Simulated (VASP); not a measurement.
Level of theory: PBE GGA, VASP's PBE PAW potentials (set 64) (plane waves; VASP).

Input for VASP

**INCAR**
```
! general
SYSTEM  = Ta
PREC    = Accurate
ENCUT   = 500
LREAL   = .False.
LASPH   = .True.   ! aspherical one-centre terms

! electronic loop
EDIFF   = 1E-6   ! SCF stop (eV)
NELM    = 100   ! most electronic steps
ALGO    = Normal   ! blocked Davidson
LMAXMIX = 6

! smearing
ISMEAR  = 1   ! Methfessel-Paxton
SIGMA   = 0.1   ! width (eV)

! functional
GGA     = PE   ! PBE

! ions
IBRION  = 2   ! conjugate gradients
NSW     = 40   ! most ionic steps
ISIF    = 3
EDIFFG  = -0.02
PSTRESS = 300   ! kbar

! output
LWAVE   = .False.
LCHARG  = .False.
```

**POSCAR**
```
Ta
1
   -1.5933031601     1.5933031601     1.5933031601
    1.5933031601    -1.5933031601     1.5933031601
    1.5933031601     1.5933031601    -1.5933031601
Ta
1
Direct
  0.0000000000   0.0000000000   0.0000000000
```

### KPOINTS
```
Automatic mesh
0
Gamma
16 16 16
0 0 0
```

POTCAR, in this order: Ta_pv (PBE.64 set). Program: vasp_std.

Unless said otherwise, spin-orbit coupling is left out, though it shifts the bands of the heavy elements here.

Question: What does the run give for the energy per atom (σ→0), pressure, band gap (on the k-mesh)?

Answer: 
```yaml
energy per atom (σ→0): -11.626 eV/atom
band gap (on the k-mesh): none (metal, semimetal or under 0.01 eV)
pressure: 29.93 GPa
```

**OSZICAR**
```
...
DAV:   5    -0.120147416825E+02   -0.31671E-04   -0.31669E-04  2906   0.119E-01    0.164E+01
DAV:   6    -0.117241019595E+02    0.29064E+00   -0.28789E-01  2712   0.684E+00    0.843E+00
DAV:   7    -0.116278111192E+02    0.96291E-01   -0.26936E-01  2742   0.633E+00    0.452E-01
DAV:   8    -0.116265583238E+02    0.12528E-02   -0.47715E-03  2823   0.910E-01    0.118E-01
DAV:   9    -0.116265283984E+02    0.29925E-04   -0.12981E-04  2768   0.155E-01    0.349E-02
DAV:  10    -0.116265245211E+02    0.38773E-05   -0.35198E-06  3018   0.279E-02    0.482E-03
DAV:  11    -0.116265247134E+02   -0.19229E-06   -0.93635E-08  1387   0.457E-03
   1 F= -.85970599E+01 E0= -.85969391E+01  d E =-.859706E+01
```

The compound is Ta in the bcc structure. It was relaxed first under an external pressure of 30 GPa.
